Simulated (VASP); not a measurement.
A run of VASP 6.6.1:

INCAR

```
PREC = Accurate
ENCUT = 520
EDIFF = 1E-6
ISMEAR = 0
SIGMA = 0.05
LREAL = False
LASPH = True
NELM = 150
ALGO = Normal
ISIF = 2
LWAVE = False
LCHARG = False
ISPIN = 2
MAGMOM = 1.35 -0.02
LORBIT = 11
LMAXMIX = 6
LDAU = True
LDAUTYPE = 1
LDAUL = 3 -1
LDAUU = 4 0
LDAUJ = 0.5 0
LDAUPRINT = 1
GGA = PE
NBANDS = 21
```

KPOINTS

```
Automatic mesh
0
Gamma
  5 5 5
```

Contents of POSCAR:

```
NdTe
1.0
    0.0000000000      3.1409989100      3.1409989100
    3.1409989100      0.0000000000      3.1409989100
    3.1409989100      3.1409989100      0.0000000000
Nd Te
1 1
Direct
    0.5000000000      0.5000000000      0.5000000000
    0.0000000000      0.0000000000      0.0000000000
```

Potentials or basis: VASP PAW PBE potentials, release 64 (Nd, Te).

Run with:

```bash
$ cat potpaw_PBE.64/Nd/POTCAR potpaw_PBE.64/Te/POTCAR > POTCAR
$ mpirun -np 1 vasp_std > vasp.out
```

Hardware: 1 thread of Intel(R) Xeon(R) 6975P-C (Granite Rapids), on a shared host.

How long does it take, and how much memory?

Wall time 59 s on 1 thread of Intel(R) Xeon(R) 6975P-C (Granite Rapids), with other jobs on the host, peak memory 0.25 GiB. Counts: scf iterations 33, k points 10.
